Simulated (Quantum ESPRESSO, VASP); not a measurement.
**One structure in several programs: MnI2 (P-3m1, 3 atoms in the cell)**

Self-consistent single point, in ferromagnetic order with the moments along c. The cell holds one Mn atom, so it can't show the helical antiferromagnetic order that MnI2 takes at low temperature.

```
CELL_PARAMETERS angstrom
      4.16858     0.00000     0.00000
     -2.08429     3.61010     0.00000
      0.00000     0.00000     7.14620
ATOMIC_POSITIONS crystal
  Mn 0.00000 0.00000 0.00000
  I  0.33333 0.66667 0.23089
  I  0.66667 0.33333 0.76911
```

Shared settings, as Quantum ESPRESSO writes them: occupations = smearing; smearing = fd; degauss = 0.0036749 Ry; noncolin = true; lspinorb = true; K_POINTS = automatic 5 5 3 0 0 0. Potentials and cutoffs stand in the table.

| code | model | pressure (GPa) | largest force (eV/Å) | gap on the mesh (eV) | size of the net moment (μB/atom) | cutoff |
|---|---|---|---|---|---|---|
| VASP | PBEsol, spin-orbit coupling, VASP's PBE PAW potentials (set 64) | -1.81 | 0.235 | 0.878 | 1.66 | 300 eV |
| Quantum ESPRESSO | PBEsol, spin-orbit coupling, PseudoDojo fully relativistic norm-conserving (PBESOL) pseudopotentials | -1.70 | 0.231 | 0.945 | 1.66 | 100 Ry |

Gaps are read on the mesh.

The spread over the programs that give each value: pressure within 0.11 GPa; largest force within 0.004 eV/Å; gap on the mesh within 0.067 eV; size of the net moment within 0.00 μB/atom.

VASP's run is marked for a possible Pulay error in its stress at this cutoff; no cutoff test was made.

The starting cell comes from a database of computed structures (which also holds hypothetical and non-ambient phases and stackings), without a prior relaxation at this level.

Left out of this page: the unnamed code and Elk (with a known weakness of the program); SIESTA (not drawn, or without a comparable value).
